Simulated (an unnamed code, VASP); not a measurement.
## MgS: VASP beside the unnamed code

One calculation is typed for both programs; each brings its own data sets. How far apart do they land? The cell is generated by rule, not measured, and may not be a known phase. The structure shown is the end of the unnamed-code relaxation below.

Method: plane waves, with VASP 6.6.1 beside it; PBE, in the unnamed code.

The structure was built from a prototype and need not be the compound's stable phase.

## (1) The structure

The structure is tetragonal, space group I4/mmm (No. 139). The conventional cell has a = 3.642 Å, b = 3.642 Å, c = 5.278 Å, α = 90.00°, β = 90.00°, γ = 90.00°. Nearest to S lie 6 Mg at 2.58 to 2.64 Å. Nearest to Mg lie 6 S at 2.58 to 2.64 Å. Farther neighbours and most contacts between anions are not listed.

Structure file:

```cif
data_structure
_symmetry_space_group_name_H-M 'I4/mmm'
_symmetry_Int_Tables_number 139
_cell_length_a 3.6420
_cell_length_b 3.6420
_cell_length_c 5.2780
_cell_angle_alpha 90.000
_cell_angle_beta 90.000
_cell_angle_gamma 90.000
_cell_volume 70.01
loop_
_atom_site_label
_atom_site_type_symbol
_atom_site_symmetry_multiplicity
_atom_site_Wyckoff_symbol
_atom_site_fract_x
_atom_site_fract_y
_atom_site_fract_z
_atom_site_occupancy
S1 S 2 a 0.00000 0.00000 0.00000 1
Mg1 Mg 2 b 0.50000 0.50000 0.00000 1
```

## (2) the unnamed code: relaxation, PBE

The unnamed code runs on its default PAW (the set named soft_2) files.

This run makes the geometry at which the two programs are then compared.

Contents of input.yaml:

```yaml
crystal:
  lattice:
    - [3.642, 0.0, 0.0]
    - [0.0, 3.642, 0.0]
    - [0.0, 0.0, 5.2856039441]
  atoms:
    - { symbol: S, position: [0.0, 0.0, 0.0] }
    - { symbol: Mg, position: [0.5, 0.5, 0.0] }
    - { symbol: S, position: [0.5, 0.5, 0.5] }
    - { symbol: Mg, position: [0.0, 0.0, 0.5] }
kpoints:
  mp_grid: { grid: [6, 6, 4] }
scf:
  occupations: { method: fixed }
  max_iter: 120
hamiltonian:
  xc: pbe
output: {}
relax:
  f_tol: 0.01
  max_steps: 40
  cell: { fix: [a, b, angles] }
```

Launch:

```
$ dft run input.yaml --threads 4 --pin off --max-ram 10240MiB --backend cpu --events-out ev --progress --plain --runs-dir out
```

Numbers of over 12 decimals in the logs are rounded to 6 here.

Output:

```text
Engine: dft, aarch64-unknown-linux-gnu
Pseudopotentials: kind: paw
Pseudopotential: S, paw, valence charge 6, recommended cutoff 420 eV (normal), S.paw
Pseudopotential: Mg, paw, valence charge 10, recommended cutoff 420 eV (normal), Mg.paw
Functional definition: PBE
  parameter kappa = 0.804
  parameter beta = 0.066725
  exchange = pbe_x(kappa = kappa, mu = beta*pi^2/3)
  correlation = pbe_c(beta = beta)
Crystal: 4 atoms, lattice volume = 70.109 Å³
Basis set: ecut = 420 eV, 1377 PW (Γ), exchange–correlation on 50×50×72 points (8 copies of the dense FFT grid, shifted against one another)
Bands: 20, of which v1, the nominal top of the filled ones, is band 16 counted from 1 (15 counted from 0)
Symmetry: 32 space group operations
Space group: I4/mmm (ITA 139), of the structure as read, at distance tolerance 4.1e-5 Å
k-points: 30 of 144
Non-local potential: S, projectors of the file, l = 0: 2, l = 1: 2, l = 2: 2
Non-local potential: Mg, projectors of the file, l = 0: 3, l = 1: 2, l = 2: 1
PAW form: soft (Blöchl's): semilocal exchange-correlation on the pseudo side does not see the compensation charge
PAW one-centre angular grid: S, 110 points (default); XC on 64 Gauss nodes
PAW one-centre angular grid: Mg, 110 points (default); XC on 64 Gauss nodes
Initial density: superposition of atomic densities (neutral atoms: chi_scale 0, normalization atom), corrected by the library's trained network
Initial wavefunctions: pseudopotential atomic-orbital guess
Functional: x = pbe(κ = 0.804, μ = 0.219515), c = pbe(β = 0.066725)
SCF iter   1: F=—  HF=-5657.480824 eV  |F-HF|=—  |Δ(HF+E_count)|=         —  Δρ=4.96e-4  dr2=1.03e-4  ethr=1.77e-3  ⟨swp⟩=4.8  Hψ=2496  notcnv=0  defer=57
preconditioner: auto → none  [insulator: Δε(μ)=2.683 eV  Ē_g=10.230 eV  n_scr=16 (ndim 8)  ℏωp=17.7 eV  f_vac=0.000  ε∞_Penn≈4.0]
SCF iter   2: F=—  HF=-5657.478385 eV  |F-HF|=—  |Δ(HF+E_count)|=   2.44e-3  Δρ=3.60e-4  dr2=1.27e-4  ethr=3.23e-7  ⟨swp⟩=3.0  Hψ=1486  notcnv=0  defer=60
SCF iter   3: F=—  HF=-5657.478407 eV  |F-HF|=—  |Δ(HF+E_count)|=   2.19e-5  Δρ=1.63e-4  dr2=2.17e-5  ethr=3.23e-7  ⟨swp⟩=2.0  Hψ=839  notcnv=0  defer=60
SCF iter   4: F=—  HF=-5657.478674 eV  |F-HF|=—  |Δ(HF+E_count)|=   2.67e-4  Δρ=5.58e-5  dr2=2.25e-6  ethr=6.77e-8  ⟨swp⟩=2.0  Hψ=827  notcnv=0  defer=6
SCF iter   5: F=—  HF=-5657.478675 eV  |F-HF|=—  |Δ(HF+E_count)|=   5.91e-7  Δρ=2.38e-5  dr2=4.92e-7  ethr=7.04e-9  ⟨swp⟩=2.2  Hψ=778  notcnv=0  defer=8
SCF iter   6: F=-5657.478675 eV  HF=-5657.478675 eV  |F-HF|=1.42e-8  |Δ(HF+E_count)|=   1.68e-7  Δρ=4.85e-6  dr2=2.00e-8  ethr=3.13e-10  ⟨swp⟩=2.9  Hψ=2110  notcnv=0
SCF 1 converged in 6 iterations: F = -5657.478675 eV  dr2 = 2.00e-8
  greatest PAW one-centre occupation: 1.000 electrons in one spin orbital (limit 2), on the Mg atom at site 3 (counted from 0), in its partial waves of l = 0
relax step   1: F+E_penalty+E_count = -5657.47867485 eV  Δ(F+E_penalty+E_count) = +0.000e0 eV  max|allowed force component| = 1.082e-29 eV/Å  Δτ_max = 0.0000 Å  P = +1.650 GPa  Ω = 70.109 Å³  fix = [a, b, alpha, beta, gamma]  reactions: a +2.569, b +2.569 GPa  (6 SCF iters, dr2 threshold 1.00e-7 eV, accepted)
[...]
relax step   2: F+E_penalty+E_count = -5657.47872458 eV  Δ(F+E_penalty+E_count) = -4.973e-5 eV  max|allowed force component| = 4.456e-30 eV/Å  Δτ_max = 0.0000 Å  P = +1.710 GPa  Ω = 70.051 Å³  energy of the carried Pulay correction = +1.604e-6 eV  fix = [a, b, alpha, beta, gamma]  reactions: a +2.605, b +2.605 GPa  (3 SCF iters, dr2 threshold 8.75e-8 eV, accepted)
[...]
relax step   3: F+E_penalty+E_count = -5657.47873638 eV  Δ(F+E_penalty+E_count) = -1.179e-5 eV  max|allowed force component| = 6.015e-30 eV/Å  Δτ_max = 0.0000 Å  P = +1.754 GPa  Ω = 70.008 Å³  energy of the carried Pulay correction = +2.798e-6 eV  fix = [a, b, alpha, beta, gamma]  reactions: a +2.631, b +2.631 GPa  (3 SCF iters, dr2 threshold 1.59e-8 eV, accepted)
[...]
relax step   4: F+E_penalty+E_count = -5657.47873376 eV  Δ(F+E_penalty+E_count) = +2.618e-6 eV  max|allowed force component| = 8.548e-30 eV/Å  Δτ_max = 0.0000 Å  P = +1.755 GPa  Ω = 70.008 Å³  fix = [a, b, alpha, beta, gamma]  reactions: a +2.631, b +2.631 GPa  stress off target by 8.12e-4 GPa on what of the cell is left free  SCF on the basis re-selected at this cell (its energy is not comparable with the rows above)  (4 SCF iters)
basis re-selected at this cell: Δ(F+E_penalty+E_count) = +2.618e-6 eV, ΔP = +0.000 GPa vs the last step (what re-selecting the basis moved, of the pressure what is left beyond the Pulay correction that the steps carried, after the strain that the cell walked since its last selection, with what the two solves' SCF thresholds leave and, on support functions, any second-order correction that the steps lacked; it is no m [...]
SCF converged after 4 iterations
Free energy (F): -5657.478734 eV
Harris-Foulkes:  -5657.478734 eV  (|F-HF|=1.73e-11)
Internal energy: -5657.478734 eV  (E = F + TS)
E sigma→0 (E₀):  -5657.478734 eV
Fermi energy:    6.526188 eV
--- Per-component energies (eV) ---
  E_band       = -661.426134
  E_kinetic    = 370.948664
  E_local      = -3326.533189  (includes V_loc(G=0)·N_el)
  E_nonlocal   = 246.841872
  E_hartree    = 1184.381739
  E_xc         = -255.652260
  E_vxc        = -254.289441  (∫ρ·V_xc dr)
  E_paw        = -1786.109941  (= ΣΔE_a)
  E_vpaw       = -67.157455  (= ΣTr[D̂ρ^β])
  E_aug_tail   = 0.000000  (compensation charges beyond the density's cutoff)
  E_ewald      = -2091.355619
  E_smearing   = -0.000000  (= −TS)
  E_closure    = -0.000000  (closes the sum)
  Σ components = -5657.478734   (vs F -5657.478734, Δ=0.00e0)
--- Forces (eV/Å), atoms counted from 1 ---
  atom   1  S      0.00000000     0.00000000     0.00000000
  atom   2  Mg     0.00000000     0.00000000     0.00000000
  atom   3  S     -0.00000000     0.00000000     0.00000000
  atom   4  Mg     0.00000000     0.00000000     0.00000000
  max |Σ_I F_I| component: 2.89e-29 eV/Å
--- Stress (GPa, compression-positive) ---
        2.631360       0.000000       0.000000
        0.000000       2.631360       0.000000
        0.000000       0.000000       0.000812
  P = ⅓ Tr σ = 1.7545 GPa (17.545 kbar)
--- Relaxed structure (3 steps of the walk, 3 accepted, 1 SCFs on fresh bases) ---
  F+E_penalty+E_count = -5657.47873376 eV   max|allowed force component| = 8.548e-30 eV/Å   (the final SCF, on the basis selected at the relaxed cell)
  cell:  # Å, volume = 70.0084 Å³
    - [3.642, 0, 0.0]
    - [0, 3.642, 0.0]
    - [0.0, 0.0, 5.278013]
  atoms:
    - { symbol: S, position: [0, 0, 0] }
    - { symbol: Mg, position: [0.5, 0.5, 0] }
    - { symbol: S, position: [0.5, 0.5, 0.500000] }
    - { symbol: Mg, position: [0, 0, 0.500000] }
```

Wall time 1.8 s (4 threads of Arm Neoverse V2, shared host); peak memory 0.34 GiB.

## (3) VASP: single point, PBE

The same cell, functional and mesh now go to VASP, with its own data sets.

Lines of VASP's logs that name or quote its potential files are left out.

Contents of INCAR:

```
SYSTEM = MgS
PREC = Accurate ; ENCUT = 520
EDIFF = 1E-6 ; ISMEAR = 0
SIGMA = 0.01 ; LREAL = .FALSE.
LASPH = .TRUE. ; NELM = 100
ALGO = Normal ; ISIF = 2
LWAVE = .FALSE. ; LCHARG = .FALSE.
GGA = PE ; NBANDS = 16
```

Contents of POSCAR:

```
MgS
1.0
    3.6420000000      0.0000000000      0.0000000000
    0.0000000000      3.6420000000      0.0000000000
    0.0000000000      0.0000000000      5.2780127137
S Mg
2 2
Direct
    0.0000000000      0.0000000000      0.0000000000
    0.5000000000      0.5000000000      0.5000000000
    0.5000000000      0.5000000000      0.0000000000
    0.0000000000      0.0000000000      0.5000000000
```

Contents of KPOINTS:

```
Automatic mesh
0
G
  6 6 4
  0 0 0
```

PAW data sets: S and Mg (PBE family, release 64).

Launch:

```
$ mpirun -np 1 vasp_std > vasp.out
```

Output:

```text
[banner, memory and clock lines left out]
POSCAR found type information on POSCAR S Mg
 POSCAR found :  2 types and       4 ions
 LDA part: xc-table for (Slater+PW92), standard interpolation
 POSCAR, INCAR and KPOINTS ok, starting setup
 FFT: planning ... GRIDC
 FFT: planning ... GRID_SOFT
 FFT: planning ... GRID
 WAVECAR not read
 entering main loop
N       E                     dE             d eps       ncg     rms          rms(c)
DAV:   1     0.499978966344E+02    0.49998E+02   -0.60931E+03   960   0.817E+02
DAV:   2    -0.135048770618E+02   -0.63503E+02   -0.56791E+02  1416   0.132E+02
DAV:   3    -0.177601069451E+02   -0.42552E+01   -0.42339E+01  1232   0.351E+01
DAV:   4    -0.177980139381E+02   -0.37907E-01   -0.37900E-01  1192   0.418E+00
DAV:   5    -0.177985569410E+02   -0.54300E-03   -0.54300E-03  1240   0.501E-01    0.629E+00
DAV:   6    -0.170694064132E+02    0.72915E+00   -0.10045E+00  1008   0.481E+00    0.474E+00
DAV:   7    -0.169898844660E+02    0.79522E-01   -0.35371E-01  1136   0.289E+00    0.314E+00
DAV:   8    -0.169907337706E+02   -0.84930E-03   -0.31931E-02  1120   0.112E+00    0.175E+00
DAV:   9    -0.169895805490E+02    0.11532E-02   -0.29654E-03  1112   0.377E-01    0.249E-01
DAV:  10    -0.169896436918E+02   -0.63143E-04   -0.52977E-04  1192   0.112E-01    0.533E-02
DAV:  11    -0.169896291574E+02    0.14534E-04   -0.52997E-05  1128   0.372E-02    0.364E-02
DAV:  12    -0.169896287434E+02    0.41401E-06   -0.36067E-06  1176   0.103E-02
   1 F= -.16989629E+02 E0= -.16989629E+02  d E =-.363362E-57
```

Hardware: 1 MPI rank of an x86-64 processor (model not recorded), shared host.

Parts of OUTCAR (step 3):

```text
 ion  position               nearest neighbor table
   1  0.000  0.000  0.000-   3 2.58   3 2.58   3 2.58   3 2.58   4 2.64   4 2.64
   2  0.500  0.500  0.500-   4 2.58   4 2.58   4 2.58   4 2.58   3 2.64   3 2.64
   3  0.500  0.500  0.000-   1 2.58   1 2.58   1 2.58   1 2.58   2 2.64   2 2.64
   4  0.000  0.000  0.500-   2 2.58   2 2.58   2 2.58   2 2.58   1 2.64   1 2.64

   2 primitive cells build up your supercell.

   2 primitive cells build up your supercell.

----------------------------------------------------------------------------------------

  volume of cell :      35.0042

  direct lattice vectors                    reciprocal lattice vectors
     1.821000000 -1.821000000 -2.639006357     0.274574410  0.000000000 -0.189465250
    -1.821000000  1.821000000 -2.639006357    -0.000000000  0.274574410 -0.189465250
     1.821000000  1.821000000  2.639006357     0.274574410  0.274574410  0.000000000

 Following reciprocal coordinates:
            Coordinates               Weight
  0.000000  0.000000  0.000000      1.000000
  0.166667  0.000000  0.000000      4.000000
  0.333333  0.000000  0.000000      4.000000
  0.500000  0.000000  0.000000      2.000000
  0.166667  0.166667  0.000000      4.000000
  0.333333  0.166667  0.000000      8.000000
  0.500000  0.166667  0.000000      4.000000
  0.333333  0.333333  0.000000      4.000000
  0.500000  0.333333  0.000000      4.000000
  0.500000  0.500000  0.000000      1.000000
[...]
13      11.6506      0.00000
     14      12.1882      0.00000
     15      13.0904      0.00000
     16      13.2361      0.00000

 k-point    13 :       0.3333    0.0000    0.2500
  band No.  band energies     occupation
      1      -8.1119      2.00000
      2      -7.4430      2.00000
      3      -0.5677      2.00000
      4       0.2265      2.00000
      5       1.6446      2.00000
      6       2.8143      2.00000
      7       3.1938      2.00000
      8       3.4270      2.00000
      9       8.7227      0.00000
     10       8.7370      0.00000
     11      10.6233      0.00000
     12      11.1853      0.00000
     13      11.3591      0.00000
     14      12.0868      0.00000
     15      12.6839      0.00000
     16      13.1801      0.00000

 k-point    14 :       0.5000    0.0000    0.2500
  band No.  band energies     occupation
      1      -7.6353      2.00000
      2      -7.6353      2.00000
      3      -0.6809      2.00000
      4      -0.6809      2.00000
      5       2.3898      2.00000
      6       2.3898      2.00000
      7       3.2020      2.00000
      8       3.2020      2.00000
      9       9.1691      0.00000
     10       9.1691      0.00000
     11      10.2354      0.00000
     12      10.2354      0.00000
     13      11.2127      0.00000
     14      11.2127      0.00000
     15      13.6217      0.00000
     16      13.6217      0.00000

 k-point    15 :       0.1667    0.1667    0.2500
  band No.  band energies     occupation
      1      -8.3919      2.00000
      2      -7.4532      2.00000
      3       0.0266      2.00000
      4       1.4367      2.00000
      5       1.4495      2.00000
      6       2.1477      2.00000
      7       2.7738      2.00000
      8       3.5784      2.00000
      9       8.7951      0.00000
     10       9.5459      0.00000
     11      10.3151      0.00000
     12      10.8636      0.00000
     13      11.4926      0.00000
     14      11.6456      0.00000
     15      12.1637      0.00000
     16      12.6855      0.00000

 [... further k-points ...]

------------------------ aborting loop because EDIFF is reached ----------------------------------------

  FORCE on cell =-STRESS in cart. coord.  units (eV):
  Direction    XX          YY          ZZ          XY          YZ          ZX
  --------------------------------------------------------------------------------------
  augment   -34.16660   -34.16660   -34.14312     0.00000     0.00000     0.00000
  -------------------------------------------------------------------------------------
  Total        1.0156283      1.0156283     -0.1275605      0.0000000      0.0000000     -0.0000000
  in kB       23.2431550     23.2431550     -2.9192853      0.0000000      0.0000000     -0.0000000
  external PRESSURE =      14.5223416 kB  Pullay stress =       0.0000000 kB

 VOLUME and BASIS-vectors are now :
 -----------------------------------------------------------------------------
  energy-cutoff  :      520.00
  volume of cell :       70.01
      direct lattice vectors                 reciprocal lattice vectors
     3.642000000  0.000000000  0.000000000     0.274574410  0.000000000  0.000000000
     0.000000000  3.642000000  0.000000000     0.000000000  0.274574410  0.000000000
     0.000000000  0.000000000  5.278012714     0.000000000  0.000000000  0.189465250

 POSITION                                       TOTAL-FORCE (eV/Angst)
 -----------------------------------------------------------------------------------
      0.00000      0.00000      0.00000         0.000000      0.000000      0.000000
      1.82100      1.82100      2.63901        -0.000000     -0.000000     -0.000000
      1.82100      1.82100      0.00000         0.000000      0.000000      0.000000
      0.00000      0.00000      2.63901         0.000000      0.000000      0.000000
 -----------------------------------------------------------------------------------
    total drift:                               -0.000000      0.000000      0.000000

  FREE ENERGIE OF THE ION-ELECTRON SYSTEM (eV)
  ---------------------------------------------------
  free  energy   TOTEN  =       -16.9896287434 eV

  energy  without entropy=      -16.9896287434  energy(sigma->0) =      -16.98962874

[... 9 further parts left out ...]
```

The run ends at a pressure of 1.45 GPa.

## (4) Differences

Known differences besides the potentials themselves: fixed occupations in the unnamed code, narrow Gaussian smearing in VASP; the data sets hold 32 valence electrons in the unnamed code (on its default PAW (the set named soft_2) files) and 16 in VASP; the cutoff is 420 eV in the unnamed code and 520 eV in VASP; the unnamed code's pressure holds a Pulay correction, VASP's none. Total energies have different zeros and are not compared.

Both answers:

| quantity | unnamed code | VASP | difference |
| --- | --- | --- | --- |
| pressure (GPa) | 1.75 | 1.45 | +0.30 |
| gap on the k mesh (eV) | 2.698 | 2.684 | +0.014 |

A gap on the mesh is an upper bound, since the band edges may lie between its points.

## (5) Summary of results

```yaml
difference_in_gap_on_the_k_mesh_single_point_pbe: 0.014 eV
```

What this shows: The difference in gap on the k mesh is 0.014 eV (single point, PBE), within the 0.08 eV picked in this series as the mark of a large difference. The data sets hold unlike numbers of valence electrons (32 in the unnamed code and 16 in VASP), so part of the differences may come from the potentials. 1 further pair of this series is not shown here. How closely two codes agree says nothing of how well the functional describes the real material.

[Lines on the potential files, build, host, timing and source positions are cut from VASP's logs without a mark.]

[Logs are printed without paths, hosts, clocks, repeated set-up lines and the standing remarks that a program may print on its own settings, such as how far it seeks lower states.]

[Hosts, paths, dates, database ids (printed as entryN), source tags and the programs' standing remarks are cut or masked in the printed files.]

[VASP runs that did not converge can be left out without a line of their own.]
